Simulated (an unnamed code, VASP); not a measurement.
# CrSBr in two plane-wave programs, part 2 of 3

One calculation is typed for both programs; each brings its own data sets and cutoff. How far apart do they land?  The structure shown is the end of the VASP relaxation below.

VASP 6.6.1 and the unnamed code.

So far: Starting point; VASP: relaxation, LDA.

### 3. The unnamed code: single point, LDA

Level of this step: the unnamed code beside VASP: Kohn-Sham DFT, plane waves, LDA (unnamed code).

The unnamed code runs on its default PAW (the set named soft_2) files.

The same cell, functional (in two slightly different forms), mesh and smearing now go to the unnamed code, which takes its cutoff from its data sets.

File input.yaml:

```yaml
crystal:
  lattice:
    - [3.54045614, 0.0, 0.0]
    - [0.0, 4.75547185, 0.0]
    - [0.0, 0.0, 20.60792774]
  atoms:
    - { symbol: Br, position: [0.5, 0.5, 0.63097414] }
    - { symbol: Br, position: [0.0, 0.0, 0.36902586] }
    - { symbol: Cr, position: [0.0, 0.5, 0.54721523], spin: 3.0 }
    - { symbol: Cr, position: [0.5, 0.0, 0.45278477], spin: 3.0 }
    - { symbol: S, position: [0.0, 0.0, 0.52731831] }
    - { symbol: S, position: [0.5, 0.5, 0.47268169] }
hamiltonian:
  xc: lda
  pseudopotentials: { kind: paw }
magnetization:
  spin_polarized: true
kpoints:
  mp_grid: { grid: [7, 5, 1] }
scf:
  occupations: { method: gaussian, width: 0.05 }
  n_extra_bands: 10
efield:
  axis: 3
  dipole_correction: true
  ramp_width: 0.04
output:
  forces: true
  eigenvalues: true
```

Started as:

```
$ dft run input.yaml --threads 4 --pin off --max-ram 9216MiB --backend cpu --events-out ev --progress --plain --runs-dir out
```

Numbers of over 12 decimals in the logs are rounded to 6 here.

Log:

```text
scf.n_extra_bands = 10 over 27 filled bands (N_el = 54.0): the run solves 37 bands
Engine: dft, x86_64-unknown-linux-gnu
Pseudopotentials: kind: paw
Pseudopotential: Br, paw, valence charge 7, recommended cutoff 420 eV (normal), Br.paw
Pseudopotential: Cr, paw, valence charge 14, recommended cutoff 420 eV (normal), Cr.paw
Pseudopotential: S, paw, valence charge 6, recommended cutoff 420 eV (normal), S.paw
Functional definition: SPW92
  exchange = slater_x
  correlation = pw_c
Crystal: 6 atoms, lattice volume = 346.966 Å³
Basis set: ecut = 420 eV, 6737 PW (Γ)
Bands: 37, of which v1, the nominal top of the filled ones, is band 27 counted from 1 (26 counted from 0)
Symmetry: 4 space group operations
k-points: 12 of 35
Non-local potential: Br, projectors of the file, l = 0: 2, l = 1: 2, l = 2: 2
Non-local potential: Cr, projectors of the file, l = 0: 3, l = 1: 2, l = 2: 3, l = 3: 1
Non-local potential: S, projectors of the file, l = 0: 2, l = 1: 2, l = 2: 2
PAW form: soft (Blöchl's): semilocal exchange-correlation on the pseudo side does not see the compensation charge
PAW frozen core: Br, regenerated for the run's functional, and the local potential with it (the file was generated under x = pbe(κ = 0.804, μ = 0.219515), c = pbe(β = 0.066725))
PAW frozen core: Cr, regenerated for the run's functional, and the local potential with it (the file was generated under x = pbe(κ = 0.804, μ = 0.219515), c = pbe(β = 0.066725))
PAW frozen core: S, regenerated for the run's functional, and the local potential with it (the file was generated under x = pbe(κ = 0.804, μ = 0.219515), c = pbe(β = 0.066725))
PAW one-centre angular grid: Br, 110 points (default); XC on 64 Gauss nodes
PAW one-centre angular grid: Cr, 590 points (default); XC on 64 Gauss nodes
PAW one-centre angular grid: S, 110 points (default); XC on 64 Gauss nodes
Initial density: superposition of atomic densities (neutral atoms: chi_scale 0, normalization atom)
Starting moments: Σ|m| = 6 μB on 2 of 6 sites
Initial wavefunctions: pseudopotential atomic-orbital guess
Functional: x = slater, c = lda
SCF iter   1: F=—  HF=-13779.401842 eV  |F-HF|=—  |Δ(HF+E_count)|=         —  Δρ=3.32e-2 (↑3.32e-2 ↓2.89e-2)  dr2=1.41e1  dr2_m=2.61e-1  M=6.000 μB ∫|m|=6.115 μB  β_m=1.00  ethr=3.10e-3  p=0.000 e·Å  D=3.28e-14 V/Å  ΔV_dip=-0.00 eV  dr2_dipole=3.23e-9  V_vac-E_F(+/−)=5.62/5.62 eV  ⟨swp⟩=12.1  Hψ=5214  notcnv=0
Mixer restart at iter 1: flushing history
efield: sawtooth ramp at fractional position 0.9800 (placed from the atoms, in the widest stretch of the axis that holds none; the zero of the levels goes with the place), width 0.0400; the density the first Hamiltonian is built on has a dipole p = 0.000 e·Å; the dipole correction subtracts the counter field D = 3.28e-14 V/Å, which shifts the + side's vacuum level by -0.00 eV against the − side's; the planar-averaged density in the ramp window peaks in size at 4.6e-7 e/Å³
preconditioner: auto → Resta (q_TF=auto, 2.001 Å⁻¹)  ε∞=2.9  [insulator: Δε(μ)=0.201 eV  Ē_g=9.008 eV  σ=0.050 eV  W_gap=1.00  n_scr=44 (ndim 8)  ℏωp=12.3 eV  f_vac=0.606  D(μ)=0.02/eV (n_scr^D=0)  ε∞_Penn≈2.9  vacuum switching on, ρ_ref=5.9e-3 e/Å³]
spin=Collinear: Resta preconditioning applied to the charge; magnetization (m = ρ↑ − ρ↓) channel mixes plain (no charge-response kernel on spin).
SCF iter   2: F=—  HF=-13777.029770 eV  |F-HF|=—  |Δ(HF+E_count)|=    2.37e0  Δρ=1.37e-2 (↑9.78e-3 ↓1.37e-2)  dr2=8.07e-1  dr2_m=2.51e-1  M=6.000 μB ∫|m|=6.325 μB  β_m=1.00  ethr=3.10e-3  p=-0.000 e·Å  D=-6.50e-6 V/Å  ΔV_dip=0.00 eV  dr2_dipole=1.62e-9  V_vac-E_F(+/−)=6.14/6.14 eV  ⟨swp⟩=3.2  Hψ=2166  notcnv=0  defer=66  κ⁻¹=1.0e0(r=1)
density mixer auto → broyden: gapped, with many states about μ (density of states about μ 0.52 of a free-electron gas's, 44 screened modes)
SCF iter   3: F=—  HF=-13776.653445 eV  |F-HF|=—  |Δ(HF+E_count)|=   3.76e-1  Δρ=4.94e-3 (↑4.90e-3 ↓4.94e-3)  dr2=1.78e-1  dr2_m=2.84e-3  M=6.000 μB ∫|m|=6.435 μB  β_m=1.00  ethr=1.49e-3  p=-0.000 e·Å  D=-1.47e-6 V/Å  ΔV_dip=0.00 eV  dr2_dipole=2.54e-11  V_vac-E_F(+/−)=6.00/6.00 eV  ⟨swp⟩=2.2  Hψ=1351  notcnv=0  defer=66  κ⁻¹=3.5e-2(r=2)
SCF iter   4: F=—  HF=-13776.523936 eV  |F-HF|=—  |Δ(HF+E_count)|=   1.30e-1  Δρ=2.78e-3 (↑2.75e-3 ↓2.78e-3)  dr2=5.51e-2  dr2_m=3.74e-4  M=6.000 μB ∫|m|=6.465 μB  β_m=1.00  ethr=3.29e-4  p=-0.000 e·Å  D=-2.36e-7 V/Å  ΔV_dip=0.00 eV  dr2_dipole=1.06e-13  V_vac-E_F(+/−)=5.85/5.85 eV  ⟨swp⟩=2.6  Hψ=1498  notcnv=0  defer=66  κ⁻¹=2.0e-3(r=3)
SCF iter   5: F=—  HF=-13776.488651 eV  |F-HF|=—  |Δ(HF+E_count)|=         —  Δρ=6.13e-4 (↑6.13e-4 ↓5.95e-4)  dr2=4.35e-3  dr2_m=4.16e-5  M=6.000 μB ∫|m|=6.487 μB  β_m=1.00  ethr=1.02e-4  p=0.000 e·Å  D=1.89e-7 V/Å  ΔV_dip=-0.00 eV  dr2_dipole=6.11e-12  V_vac-E_F(+/−)=5.74/5.74 eV  ⟨swp⟩=2.1  Hψ=1564  notcnv=0  defer=66  κ⁻¹=2.0e-3(r=3)
SCF iter   6: F=—  HF=-13776.490214 eV  |F-HF|=—  |Δ(HF+E_count)|=   1.56e-3  Δρ=3.84e-4 (↑3.84e-4 ↓3.67e-4)  dr2=2.07e-3  dr2_m=1.54e-5  M=6.000 μB ∫|m|=6.481 μB  β_m=1.00  ethr=8.06e-6  p=-0.000 e·Å  D=-1.21e-7 V/Å  ΔV_dip=0.00 eV  dr2_dipole=1.27e-12  V_vac-E_F(+/−)=5.73/5.73 eV  ⟨swp⟩=1.8  Hψ=1147  notcnv=0  defer=66  κ⁻¹=3.8e-5(r=4)
SCF iter   7: F=—  HF=-13776.491607 eV  |F-HF|=—  |Δ(HF+E_count)|=   1.39e-3  Δρ=1.20e-4 (↑1.14e-4 ↓1.20e-4)  dr2=2.04e-4  dr2_m=5.06e-6  M=6.000 μB ∫|m|=6.474 μB  β_m=1.00  ethr=3.84e-6  p=0.000 e·Å  D=6.03e-8 V/Å  ΔV_dip=-0.00 eV  dr2_dipole=1.46e-12  V_vac-E_F(+/−)=5.71/5.71 eV  ⟨swp⟩=2.0  Hψ=1313  notcnv=0  defer=66  κ⁻¹=2.8e-6(r=5)
SCF iter   8: F=—  HF=-13776.491558 eV  |F-HF|=—  |Δ(HF+E_count)|=   4.87e-5  Δρ=5.51e-5 (↑5.51e-5 ↓4.59e-5)  dr2=5.62e-5  dr2_m=3.17e-7  M=6.000 μB ∫|m|=6.475 μB  β_m=1.00  ethr=3.79e-7  p=-0.000 e·Å  D=-1.97e-7 V/Å  ΔV_dip=0.00 eV  dr2_dipole=1.55e-12  V_vac-E_F(+/−)=5.71/5.71 eV  ⟨swp⟩=2.7  Hψ=1485  notcnv=0  defer=66  κ⁻¹=4.4e-7(r=6)
SCF iter   9: F=—  HF=-13776.491546 eV  |F-HF|=—  |Δ(HF+E_count)|=   1.27e-5  Δρ=3.30e-5 (↑3.30e-5 ↓2.26e-5)  dr2=1.07e-5  dr2_m=3.81e-7  M=6.000 μB ∫|m|=6.475 μB  β_m=1.00  ethr=1.04e-7  p=0.000 e·Å  D=1.16e-7 V/Å  ΔV_dip=-0.00 eV  dr2_dipole=1.62e-12  V_vac-E_F(+/−)=5.70/5.70 eV  ⟨swp⟩=2.0  Hψ=1266  notcnv=0  defer=66  κ⁻¹=1.7e-7(r=7)
[...]
iter 21 did not close the SCF: its close was put off for the exchange–correlation potential of the local minority spin (scf_convergence_deferred on its scf_iter line)
SCF iter  21: F=-13776.491557 eV  HF=-13776.491557 eV  |F-HF|=1.26e-8  |Δ(HF+E_count)|=   5.57e-9  Δρ=1.20e-6 (↑1.20e-6 ↓1.04e-6)  dr2=2.41e-8  dr2_m=8.85e-11  M=6.000 μB ∫|m|=6.475 μB  β_m=1.00  ethr=3.09e-11  p=-0.000 e·Å  D=-3.42e-7 V/Å  ΔV_dip=0.00 eV  dr2_dipole=2.81e-11  V_vac-E_F(+/−)=5.70/5.70 eV  ⟨swp⟩=11.3  Hψ=4366  notcnv=0  κ⁻¹=3.1e-3(r=4)
iter 22 met the thresholds in force, and the SCF goes on: an eigenvalue changes by 4.27 meV, over its tolerance of 1.00 meV (output.eigenvalues, Limitations)
SCF iter  22: F=-13776.491557 eV  HF=-13776.491557 eV  |F-HF|=1.38e-9  |Δ(HF+E_count)|=  8.17e-10  Δρ=4.91e-7 (↑3.81e-7 ↓4.91e-7)  dr2=3.96e-9  dr2_m=1.44e-11  M=6.000 μB ∫|m|=6.475 μB  β_m=1.00  ethr=3.09e-11  p=-0.000 e·Å  D=-1.66e-8 V/Å  ΔV_dip=0.00 eV  dr2_dipole=4.64e-12  V_vac-E_F(+/−)=5.70/5.70 eV  ⟨swp⟩=2.5  Hψ=2591  notcnv=0  κ⁻¹=6.0e-4(r=5)
iter 23 met the thresholds in force, and the SCF goes on: an eigenvalue changes by 1.09 meV, over its tolerance of 1.00 meV (output.eigenvalues, Limitations)
SCF iter  23: F=-13776.491557 eV  HF=-13776.491557 eV  |F-HF|=3.78e-10  |Δ(HF+E_count)|=  6.95e-10  Δρ=2.09e-7 (↑2.09e-7 ↓1.94e-7)  dr2=6.38e-10  dr2_m=2.52e-12  M=6.000 μB ∫|m|=6.475 μB  β_m=1.00  ethr=7.34e-12  p=0.000 e·Å  D=9.75e-8 V/Å  ΔV_dip=-0.00 eV  dr2_dipole=6.18e-12  V_vac-E_F(+/−)=5.70/5.70 eV  ⟨swp⟩=1.3  Hψ=2320  notcnv=0
Mixer restart at iter 23: flushing history
iter 24 met the thresholds in force, and the SCF goes on: an eigenvalue changes by 2.88 meV, over its tolerance of 1.00 meV (output.eigenvalues, Limitations)
SCF iter  24: F=-13776.491557 eV  HF=-13776.491557 eV  |F-HF|=8.60e-9  |Δ(HF+E_count)|=  9.60e-10  Δρ=7.86e-7 (↑7.86e-7 ↓3.34e-7)  dr2=8.14e-9  dr2_m=1.76e-10  M=6.000 μB ∫|m|=6.475 μB  β_m=1.00  ethr=1.18e-12  p=-0.000 e·Å  D=-1.62e-6 V/Å  ΔV_dip=0.00 eV  dr2_dipole=5.20e-10  V_vac-E_F(+/−)=5.70/5.70 eV  ⟨swp⟩=1.0  Hψ=2481  notcnv=0  κ⁻¹=1.0e0(r=1)
SCF iter  25: F=-13776.491557 eV  HF=-13776.491557 eV  |F-HF|=9.04e-10  |Δ(HF+E_count)|=  7.40e-10  Δρ=8.74e-8 (↑8.74e-8 ↓7.55e-8)  dr2=6.81e-10  dr2_m=1.40e-12  M=6.000 μB ∫|m|=6.475 μB  ethr=1.18e-12  p=0.000 e·Å  D=1.99e-6 V/Å  ΔV_dip=-0.00 eV  dr2_dipole=2.55e-10  V_vac-E_F(+/−)=5.70/5.70 eV  ⟨swp⟩=1.0  Hψ=2394  notcnv=0
SCF 1 converged in 25 iterations: F = -13776.491557 eV  dr2 = 6.81e-10
  greatest PAW one-centre occupation: 1.000 electrons in one spin orbital (limit 2), on the Cr atom at site 3 (counted from 0), in its partial waves of l = 0
this state was not tested for a lower state beside it, because the mixer in use, unlike msr1, does not test its closes by its own steps (another_mixer; see scf.mixing.algorithm and scf.lower_state_search)
SCF converged after 25 iterations
an eigenvalue changed by more than its tolerance at an iteration that met the thresholds in force, so the SCF went on 3 times, its first undamped step at iteration 23: the last check found none over its tolerance
Magnetization: 6.0000 μB (30.0000 up, 24.0000 down)
Absolute magnetization: 6.4718 μB (∫|ρ↑−ρ↓|, with the PAW one-centre terms)
Spin contamination: 0.1088 ħ² per cell (⟨S²⟩ above its minimum at these occupations)
Per-site moments (μB) at R_I (Å): [(0.023127, 1.019895), (0.023127, 1.019895), (2.625398, 0.966778), (2.625398, 0.966778), (-0.069014, 0.966778), (-0.069015, 0.966778)]
Free energy (F): -13776.491557 eV
Harris-Foulkes:  -13776.491557 eV  (|F-HF|=9.04e-10)
Internal energy: -13776.491553 eV  (E = F + TS)
E sigma→0 (E₀):  -13776.491555 eV
Entropy (-TS):   -0.000004 eV (-0.001 meV/atom)
Fermi energy:    -1.090940 eV
Dipole field:    D = -0.000014 V/Å  (p = -0.000027 e·Å, saw-weighted, corrected)
Work function:   Φ+ = 5.6956 eV   Φ− = 5.6953 eV
Levels:          The Fermi level and band energies are counted from a zero that moves with the ramp; work functions are not
--- Per-component energies (eV) ---
  E_band       = -1056.917765
  E_kinetic    = 1166.462674
  E_local      = -33289.201527  (includes V_loc(G=0)·N_el)
  E_nonlocal   = 374.874397
  E_hartree    = 15974.011580
  E_xc         = -989.561757
  E_vxc        = -737.431575  (∫ρ·V_xc dr)
  E_paw        = -7744.785844  (= ΣΔE_a)
  E_vpaw       = -519.645622  (= ΣTr[D̂ρ^β])
  E_aug_tail   = 0.000713  (compensation charges beyond the density's cutoff)
  E_efield     = 0.000000  (sawtooth field / dipole correction)
  E_vefield    = 0.000000  (∫n·V_field dr)
  E_ewald      = 10730.258544
  E_core_change = 1.449667  (= ΣΔE_core)
  E_smearing   = -0.000004  (= −TS)
  E_closure    = -0.000000  (closes the sum)
  Σ components = -13776.491557   (vs F -13776.491557, Δ=0.00e0)
--- Forces (eV/Å), atoms counted from 1 ---
  atom   1  Br     0.00000000     0.00000000     0.00193315
  atom   2  Br     0.00000000     0.00000000    -0.00191209
  atom   3  Cr     0.00000000     0.00000000    -0.01083583
  atom   4  Cr     0.00000000     0.00000000     0.01081293
  atom   5  S      0.00000000     0.00000000     0.00186272
  atom   6  S      0.00000000     0.00000000    -0.00185328
  max |Σ_I F_I| component: 7.60e-6 eV/Å
--- Band table (eV; the first three rows and the last of 24) ---
  k-point 0 ↑: bands = [... 23 lower, -2.5247, -2.2858, -2.2683, -2.2140, -2.1825, -1.6046, -1.2065, -0.9612, ... 6 higher]
  k-point 1 ↑: bands = [... 23 lower, -3.0125, -2.3794, -2.1096, -2.0096, -1.9673, -1.8059, -1.7519, -0.2320, ... 6 higher]
  k-point 2 ↑: bands = [... 23 lower, -2.9300, -2.4068, -2.2432, -1.9090, -1.8280, -1.6701, -1.6207, 0.6530, ... 6 higher]
  k-point 11 ↓: bands = [... 23 lower, -3.1519, -0.0183, 0.0238, 0.5336, 0.5638, 0.6252, 0.6267, 2.0207, ... 6 higher]
```

The job ended after 10 s (4 threads of Intel Xeon 6975P-C (Granite Rapids), shared host; peak memory 0.99 GiB).

In the SCF lines HF is the Harris–Foulkes energy and dr2 the Hartree energy of the density residual, in eV; the loop may stop once dr2 is under the threshold and the program's other checks hold. Hψ counts applications of the Hamiltonian.

### 4. Side by side

Known differences besides the PAW data sets themselves: the two LDA forms differ slightly; the data sets hold 54 valence electrons in the unnamed code (default PAW (the set named soft_2) files) and 38 in VASP; the cutoff is 420 eV in the unnamed code and 300 eV in VASP (PREC = Normal); the unnamed code makes its cores anew for this functional, VASP keeps those of its LDA data sets; site moments are counted in spheres of each program's own size. Total energies have different zeros and are not compared.

Compared:

```csv
quantity,unnamed code,VASP,difference
gap on the k mesh (eV),0.242,0.226,+0.017
total moment (μB),6.00,6.00,0.00
moment on Cr4 (μB),2.62,2.88,-0.25
moment on Cr3 (μB),2.62,2.88,-0.25
moment on S6 (μB),-0.07,-0.09,+0.02
moment on S5 (μB),-0.07,-0.09,+0.02
```

At this near-relaxed geometry the largest component of a force difference is 18 meV/Å.

[end of part 2 of 3]

[Lines on the potential files, build, host, timing and source positions are cut from VASP's logs without a mark.]

[Logs are printed without paths, hosts, clocks, repeated set-up lines and the standing remarks that a program may print on its own settings, such as how far it seeks lower states.]

[Hosts, paths, dates, database ids (printed as entryN), source tags and the programs' standing remarks are cut or masked in the printed files.]
